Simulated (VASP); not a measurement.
Calculation: r2SCAN meta-GGA, VASP's PBE PAW potentials (set 64) (plane waves; VASP).

VASP input:

**POSCAR**
```
Cr
1
    2.9614736415     0.0000000000    -0.0000000000
    0.0000000000     2.9614736415     0.0000000000
   -0.0000000000     0.0000000000     2.9614736415
Cr
2
Direct
  0.0000000000   0.0000000000   0.0000000000
  0.5000000000   0.5000000000   0.5000000000
```

### KPOINTS
```
Automatic mesh
0
Gamma
11 11 11
0 0 0
```

### INCAR
```
# general
SYSTEM =Cr
PREC   =Accurate
ENCUT  =400   # plane-wave cut-off (eV)
LREAL  =.FALSE.   # projection in real space or not
LASPH  =.TRUE.   # aspherical one-centre terms

# electronic loop
EDIFF  =1E-6   # SCF stop (eV)
NELM   =100
ALGO   =Normal   # blocked Davidson
LMAXMIX=4   # l cut-off of mixed one-centre charges
LMIXTAU=.TRUE.

# smearing
ISMEAR =1
SIGMA  =0.1   # width (eV)

# functional
METAGGA=R2SCAN

# spin
ISPIN  =2   # spin-polarised
MAGMOM =2.7 -2.7

# ions
IBRION =2
NSW    =60
ISIF   =3   # ions, shape and volume
EDIFFG =-0.01

# output
LWAVE  =.FALSE.
LCHARG =.FALSE.
LORBIT =10
```

POTCAR, in this order: Cr_pv (PBE.64 set). Program: vasp_std.

The run wrote:

### OSZICAR
```
       N       E                     dE             d eps       ncg     rms          rms(c)
DAV:   1     0.191373384454E+03    0.19137E+03   -0.12928E+04  3664   0.154E+03
DAV:   2    -0.302119225749E+02   -0.22159E+03   -0.21990E+03  3784   0.466E+02
DAV:   3    -0.374455722883E+02   -0.72336E+01   -0.72000E+01  4784   0.977E+01
DAV:   4    -0.375619357875E+02   -0.11636E+00   -0.11635E+00  4808   0.118E+01
DAV:   5    -0.375640195373E+02   -0.20837E-02   -0.20837E-02  5392   0.105E+00    0.200E+01
DAV:   6    -0.297763229104E+02    0.77877E+01   -0.32641E+01  3920   0.732E+01    0.108E+01
DAV:   7    -0.299428521233E+02   -0.16653E+00   -0.19225E+00  3968   0.171E+01    0.463E+00
DAV:   8    -0.300991059942E+02   -0.15625E+00   -0.29900E-01  6352   0.347E+00    0.336E+00
DAV:   9    -0.301357701122E+02   -0.36664E-01   -0.69815E-02  4256   0.142E+00    0.298E+00
DAV:  10    -0.301540430257E+02   -0.18273E-01   -0.20911E-01  4824   0.376E+00    0.114E+00
DAV:  11    -0.301582747278E+02   -0.42317E-02   -0.13032E-02  4424   0.120E+00    0.520E-01
DAV:  12    -0.301580054868E+02    0.26924E-03   -0.12081E-03  5656   0.345E-01    0.412E-01
DAV:  13    -0.301576457843E+02    0.35970E-03   -0.73546E-04  4384   0.324E-01    0.894E-02
DAV:  14    -0.301576408495E+02    0.49348E-05   -0.37281E-04  4480   0.119E-01    0.143E-01
DAV:  15    -0.301576325626E+02    0.82869E-05   -0.94147E-05  4072   0.125E-01    0.565E-02
DAV:  16    -0.301576125679E+02    0.19995E-04   -0.10697E-05  5224   0.247E-02    0.172E-02
DAV:  17    -0.301576016403E+02    0.10928E-04   -0.39628E-07  2048   0.556E-03    0.928E-03
DAV:  18    -0.301576060649E+02   -0.44245E-05   -0.17844E-07  1896   0.509E-03    0.134E-03
DAV:  19    -0.301576075489E+02   -0.14840E-05   -0.42729E-08  1888   0.170E-03    0.785E-04
DAV:  20    -0.301576072006E+02    0.34826E-06   -0.18575E-08  1888   0.963E-04
   1 F= -.30157607E+02 E0= -.30157553E+02  d E =-.301576E+02  mag=     0.0000
```

File OUTCAR:
```
------------------------ aborting loop because EDIFF is reached ----------------------------------------
  FORCE on cell =-STRESS in cart. coord.  units (eV):
  Direction    XX          YY          ZZ          XY          YZ          ZX
  --------------------------------------------------------------------------------------
  Total       -0.0151290     -0.0151290     -0.0151290     -0.0000000      0.0000000      0.0000000
  in kB       -0.9332479     -0.9332479     -0.9332479     -0.0000000      0.0000000      0.0000000
  external PRESSURE =      -0.9332479 kB  Pullay stress =       0.0000000 kB
  volume of cell :       25.97
      direct lattice vectors                 reciprocal lattice vectors
     2.961473642  0.000000000  0.000000000     0.337669728  0.000000000  0.000000000
     0.000000000  2.961473642  0.000000000     0.000000000  0.337669728  0.000000000
     0.000000000  0.000000000  2.961473642     0.000000000  0.000000000  0.337669728
 POSITION                                       TOTAL-FORCE (eV/Angst)
 -----------------------------------------------------------------------------------
      0.00000      0.00000      0.00000         0.000000      0.000000      0.000000
      1.48074      1.48074      1.48074        -0.000000     -0.000000     -0.000000
 -----------------------------------------------------------------------------------
    total drift:                               -0.000000      0.000000      0.000000
  FREE ENERGIE OF THE ION-ELECTRON SYSTEM (eV)
  ---------------------------------------------------
  free  energy   TOTEN  =       -30.1576072006 eV

  energy  without entropy=      -30.1574431189  energy(sigma->0) =      -30.15755251

 total charge

# of ion       s       p       d       tot
------------------------------------------
    1        0.655   6.354   4.068  11.077
    2        0.655   6.354   4.068  11.077
--------------------------------------------------
tot          1.309  12.709   8.137  22.154

 magnetization (x)

# of ion       s       p       d       tot
------------------------------------------
    1        0.096   0.043   2.563   2.702
    2       -0.096  -0.043  -2.563  -2.702
--------------------------------------------------
tot          0.000   0.000   0.000   0.000

 reached required accuracy - stopping structural energy minimisation
```
(Selected blocks of OUTCAR.)

### OUTCAR
```
 val. band max:        9.7400720536   @ k =   0.4545   0.4545   0.0000

 cond. band min:       9.9425287712   @ k =   0.4545   0.0909   0.0000


 Fermi energy:         9.7547412936

 spin component 1

 k-point     1 :       0.0000    0.0000    0.0000
  band No.  band energies     occupation
      1     -36.3774      1.00000
      2     -36.3773      1.00000
      3     -36.3773      1.00000
      4     -32.9316      1.00000
      5     -32.9316      1.00000
      6     -32.9316      1.00000
      7       1.4288      1.00000
      8       5.6842      1.00000
      9       5.6842      1.00000
     10       8.2806      1.00000
     11       8.2806      1.00000
     12       8.2806      1.00000
     13      10.8138     -0.00000
     14      11.4398     -0.00000
     15      11.4398     -0.00000
     16      12.9572      0.00000

 k-point     2 :       0.0909    0.0000    0.0000
  band No.  band energies     occupation
      1     -36.3856      1.00000
      2     -36.3755      1.00000
      3     -36.3755      1.00000
      4     -32.9434      1.00000
      5     -32.9323      1.00000
      6     -32.9323      1.00000
      7       1.6008      1.00000
      8       5.7636      1.00000
      9       5.7637      1.00000
     10       8.2484      1.00000
     11       8.2485      1.00000
     12       8.3146      1.00000
     13      10.8129     -0.00000
     14      11.3341     -0.00000
     15      11.4730     -0.00000
     16      12.7433      0.00000

 k-point     3 :       0.1818    0.0000    0.0000
  band No.  band energies     occupation
      1     -36.4077      1.00000
      2     -36.3707      1.00000
      3     -36.3706      1.00000
      4     -32.9744      1.00000
      5     -32.9342      1.00000
      6     -32.9342      1.00000
      7       2.1021      1.00000
      8       5.9668      1.00000
      9       5.9936      1.00000
     10       8.1644      1.00000
     11       8.1644      1.00000
...
```

The compound is Cr in the bcc, AFM order structure. It was relaxed first, which changed the volume by +9 %. The start is the result of an earlier pass. Cr is a metal: the valence and conduction band edges printed above are only those at the points of the 11 × 11 × 11 mesh, so the space between them is not to be read as a band gap.
